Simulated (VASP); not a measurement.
VASP runs on ZrSe$_{2}$ (space group P-3m1) share one base input (LDA (Ceperley-Alder, Perdew-Zunger), plane waves, VASP's LDA PAW potentials (set 64)) and change the settings named in each case.

**INCAR**
```
SYSTEM = ZrSe2
PREC = Accurate
ENCUT = 300
EDIFF = 1E-6
NELM = 100
ALGO = Normal
LREAL = .FALSE.
LASPH = .TRUE.
ISMEAR = -1
SIGMA = 0.01
LMAXMIX = 4
LWAVE = .FALSE.
LCHARG = .FALSE.
ISIF = 2
```

File POSCAR:
```
ZrSe2
1.0
  1.8850000000  -3.2649160000   0.0000000000
  1.8850000000   3.2649160000   0.0000000000
  0.0000000000   0.0000000000   6.1400000000
Zr Se
1 2
direct
  0.0000000000   0.0000000000   0.0000000000
  0.3333330000   0.6666670000   0.2550000000
  0.6666670000   0.3333330000   0.7450000000
```

File KPOINTS:
```
Automatic mesh
0
Gamma
7 7 4
0 0 0
```

POTCAR, in this order: Zr_sv Se (LDA.64 set). Program: vasp_std.

```tsv
change	E(σ→0) (eV/atom)	pressure (GPa)
base run	-7.2037	-2.68
GGA = PS, POTCAR Zr_sv Se (PBE.64 set)	-6.9317	-0.71
GGA_COMPAT = .FALSE., LNONCOLLINEAR = .TRUE., LSORBIT = .TRUE., MAGMOM = 0.0 0.0 0.0 0.0 0.0 0.0 0.0 0.0 0.0, program vasp_ncl	-7.2420	?
KPOINTS 5×5×3 Γ-centred mesh	-7.1901	-2.49
LDAU = .TRUE., LDAUJ = 0 0, LDAUL = 2 -1, LDAUTYPE = 2, LDAUU = 3.0 0	-6.6083	-0.06
```

Problem. Complete the blanks.

Solution. 
- GGA_COMPAT = .FALSE., LNONCOLLINEAR = .TRUE., LSORBIT = .TRUE., MAGMOM = 0.0 0.0 0.0 0.0 0.0 0.0 0.0 0.0 0.0, program vasp_ncl, pressure (GPa): -2.67

Energies of different potentials or functionals have different zeros.  At 300 eV the pressure can carry a Pulay error.

Left out are runs that ran out of time, are held back, or changed the cell or the kind of run, fixed moments of cells without a moment, rows past the twelfth, gaps on odd meshes, pressures of charged cells and columns that move by less than the noise.

The structure is a typed ZrSe2 crystal (P-3m1). The cell was not relaxed at this level.
